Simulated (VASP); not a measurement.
OSZICAR of a VASP run on Ir:

File OSZICAR:
```
       N       E                     dE             d eps       ncg     rms          rms(c)
DAV:   1     0.397888204788E+03    0.39789E+03   -0.16501E+04  1026   0.118E+03
DAV:   2    -0.105654010390E+02   -0.40845E+03   -0.38817E+03  1091   0.414E+02
DAV:   3    -0.469047689360E+02   -0.36339E+02   -0.33245E+02  1358   0.109E+02
DAV:   4    -0.499325207545E+02   -0.30278E+01   -0.27815E+01  1406   0.285E+01
DAV:   5    -0.501389960846E+02   -0.20648E+00   -0.19262E+00  1451   0.523E+00    0.322E+01
DAV:   6    -0.477596565575E+02    0.23793E+01   -0.89996E+00  1502   0.260E+01    0.151E+01
DAV:   7    -0.626832167268E+02   -0.14924E+02   -0.10226E+02  1970   0.888E+01    0.359E+01
DAV:   8    -0.487722263504E+02    0.13911E+02   -0.25686E+01  1857   0.450E+01    0.131E+01
DAV:   9    -0.468539504246E+02    0.19183E+01   -0.16347E+01  1740   0.340E+01    0.311E+00
DAV:  10    -0.470137890471E+02   -0.15984E+00   -0.19024E+00  1518   0.976E+00    0.315E+00
DAV:  11    -0.469883753048E+02    0.25414E-01   -0.34201E-01  1539   0.415E+00    0.178E+00
DAV:  12    -0.469670761601E+02    0.21299E-01   -0.23338E-01  1750   0.349E+00    0.739E-01
DAV:  13    -0.469673005049E+02   -0.22434E-03   -0.13767E-02  1274   0.811E-01    0.534E-01
DAV:  14    -0.469678587577E+02   -0.55825E-03   -0.38681E-03  1552   0.362E-01    0.547E-01
DAV:  15    -0.469696874360E+02   -0.18287E-02   -0.51126E-04  1721   0.408E-01    0.331E-01
DAV:  16    -0.469716410809E+02   -0.19536E-02   -0.22713E-02  1683   0.147E-01    0.265E-01
DAV:  17    -0.469717008804E+02   -0.59800E-04   -0.24673E-03  1211   0.957E-02    0.189E-01
DAV:  18    -0.469716445409E+02    0.56340E-04   -0.14288E-03  1712   0.165E-01    0.533E-02
DAV:  19    -0.469716421278E+02    0.24130E-05   -0.64749E-05   810   0.490E-02
   1 F= -.46971642E+02 E0= -.46970866E+02  d E =-.469716E+02
       N       E                     dE             d eps       ncg     rms          rms(c)
DAV:   1    -0.469812483633E+02   -0.96038E-02   -0.78552E+00  1026   0.138E+01    0.508E-01
DAV:   2    -0.470124512265E+02   -0.31203E-01   -0.25142E-01  1672   0.418E+00    0.167E+00
DAV:   3    -0.469912821524E+02    0.21169E-01   -0.10239E-01  1705   0.308E+00    0.591E-01
DAV:   4    -0.469918011305E+02   -0.51898E-03   -0.37088E-03  1471   0.539E-01    0.646E-01
DAV:   5    -0.469915391993E+02    0.26193E-03   -0.54148E-03  1611   0.634E-01    0.398E-01
DAV:   6    -0.469904680685E+02    0.10711E-02   -0.97589E-03  1675   0.106E+00    0.162E-01
DAV:   7    -0.469902086897E+02    0.25938E-03   -0.14754E-03  1675   0.386E-01    0.773E-02
DAV:   8    -0.469902034026E+02    0.52870E-05   -0.86643E-05  1217   0.760E-02
   2 F= -.46990203E+02 E0= -.46989564E+02  d E =-.185613E-01
       N       E                     dE             d eps       ncg     rms          rms(c)
DAV:   1    -0.469901918399E+02    0.16850E-04   -0.32071E-03  1032   0.285E-01    0.182E-02
DAV:   2    -0.469902616410E+02   -0.69801E-04   -0.50761E-04  1580   0.172E-01    0.836E-02
DAV:   3    -0.469901941133E+02    0.67528E-04   -0.33001E-04  1507   0.166E-01    0.158E-02
DAV:   4    -0.469901948660E+02   -0.75267E-06   -0.79143E-06   634   0.196E-02
   3 F= -.46990195E+02 E0= -.46989545E+02  d E =-.185527E-01
       N       E                     dE             d eps       ncg     rms          rms(c)
DAV:   1    -0.469927373785E+02   -0.25433E-02   -0.88839E-01  1026   0.463E+00    0.125E-01
DAV:   2    -0.469943749960E+02   -0.16376E-02   -0.15489E-02  1596   0.115E+00    0.202E-01
DAV:   3    -0.469939540887E+02    0.42091E-03   -0.48842E-03  1774   0.660E-01    0.200E-01
DAV:   4    -0.469938613429E+02    0.92746E-04   -0.18694E-04  1386   0.118E-01    0.167E-01
DAV:   5    -0.469937905846E+02    0.70758E-04   -0.46422E-04  1718   0.196E-01    0.104E-01
DAV:   6    -0.469936868502E+02    0.10373E-03   -0.62606E-04  1712   0.237E-01    0.267E-02
DAV:   7    -0.469936829528E+02    0.38974E-05   -0.82558E-05  1336   0.870E-02
   4 F= -.46993683E+02 E0= -.46993050E+02  d E =-.348809E-02
       N       E                     dE             d eps       ncg     rms          rms(c)
DAV:   1    -0.469900935138E+02    0.35933E-02   -0.65624E+00  1026   0.126E+01    0.367E-01
DAV:   2    -0.470034920080E+02   -0.13398E-01   -0.12672E-01  1623   0.337E+00    0.613E-01
DAV:   3    -0.469999307460E+02    0.35613E-02   -0.43613E-02  1795   0.196E+00    0.570E-01
DAV:   4    -0.469989613291E+02    0.96942E-03   -0.18736E-03  1568   0.380E-01    0.449E-01
DAV:   5    -0.469982738948E+02    0.68743E-03   -0.37558E-03  1691   0.535E-01    0.251E-01
DAV:   6    -0.469976141727E+02    0.65972E-03   -0.38877E-03  1680   0.628E-01    0.598E-02
DAV:   7    -0.469976228600E+02   -0.86873E-05   -0.33861E-04  1454   0.179E-01    0.411E-02
DAV:   8    -0.469976115407E+02    0.11319E-04   -0.43009E-05  1030   0.490E-02    0.208E-02
DAV:   9    -0.469976070403E+02    0.45004E-05   -0.13721E-05   567   0.367E-02
   5 F= -.46997607E+02 E0= -.46997024E+02  d E =-.741217E-02
```

Q: Which electronic solver shows in the log?

A: It is blocked Davidson (ALGO = Normal, or the opening steps of other solvers). The INCAR had ALGO = Normal.

Q: Can the final energy be trusted as converged?

A: Not fully. The electronic and ionic loops met their thresholds, but the highest band is occupied at some k-points, so the energy still has to be checked with more bands. The run stopped with EDIFF = 1E-5, NELM = 100, NSW = 50 and EDIFFG = -0.03 after 5 ionic steps (PBEsol GGA, plane waves, VASP's PBE PAW potentials (set 64)).

The cell is a thin slab with vacuum, built from Ir (fcc): (111) face. VASP itself warned of the too few bands, which tight loop thresholds can't mend.
